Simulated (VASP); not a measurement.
OSZICAR of a VASP run on CdGa₂Te₄ (space group I-4):

### OSZICAR
```
       N       E                     dE             d eps       ncg     rms          rms(c)
DAV:   1     0.404111318166E+03    0.40411E+03   -0.20197E+04   460   0.129E+03
DAV:   2     0.230409141360E+02   -0.38107E+03   -0.36883E+03   518   0.360E+02
DAV:   3    -0.242969332908E+02   -0.47338E+02   -0.46029E+02   526   0.117E+02
DAV:   4    -0.265319131298E+02   -0.22350E+01   -0.22219E+01   542   0.259E+01
DAV:   5    -0.265919177016E+02   -0.60005E-01   -0.59962E-01   620   0.412E+00    0.114E+01
DAV:   6    -0.260826658160E+02    0.50925E+00   -0.96097E-01   526   0.105E+01    0.821E+00
DAV:   7    -0.259977017006E+02    0.84964E-01   -0.63844E-01   536   0.386E+00    0.167E+00
DAV:   8    -0.259906208344E+02    0.70809E-02   -0.10611E-01   489   0.300E+00    0.814E-01
DAV:   9    -0.259906031961E+02    0.17638E-04   -0.96740E-03   576   0.999E-01    0.210E-01
DAV:  10    -0.259903279425E+02    0.27525E-03   -0.20859E-03   548   0.524E-01    0.767E-02
DAV:  11    -0.259903618028E+02   -0.33860E-04   -0.36584E-04   568   0.203E-01    0.456E-02
DAV:  12    -0.259903554526E+02    0.63502E-05   -0.57135E-05   508   0.108E-01    0.282E-02
DAV:  13    -0.259903593658E+02   -0.39133E-05   -0.31514E-05   627   0.878E-02    0.192E-02
DAV:  14    -0.259903577113E+02    0.16545E-05   -0.10691E-05   500   0.609E-02    0.792E-03
DAV:  15    -0.259903579112E+02   -0.19990E-06   -0.31849E-06   393   0.119E-02
   1 F= -.25990358E+02 E0= -.25990277E+02  d E =-.162211E-03
```

Question: Which electronic solver shows in the log?

Answer: It is blocked Davidson (ALGO = Normal, or the opening steps of other solvers). The INCAR had ALGO = Normal.

Question: Can the final energy be trusted as converged?

Answer: The run converged. It stopped with EDIFF = 1E-6, NELM = 100 (LDA (Ceperley-Alder, Perdew-Zunger), plane waves, VASP's LDA PAW potentials (set 64)).

The structure comes from a measured CdGa2Te4 entry of the Crystallography Open Database, whose conditions weren't checked. The cell was not relaxed at this level. The k-mesh is coarse (spacing up to 0.49 per Å, 2π included), so the numbers may not be converged in it.
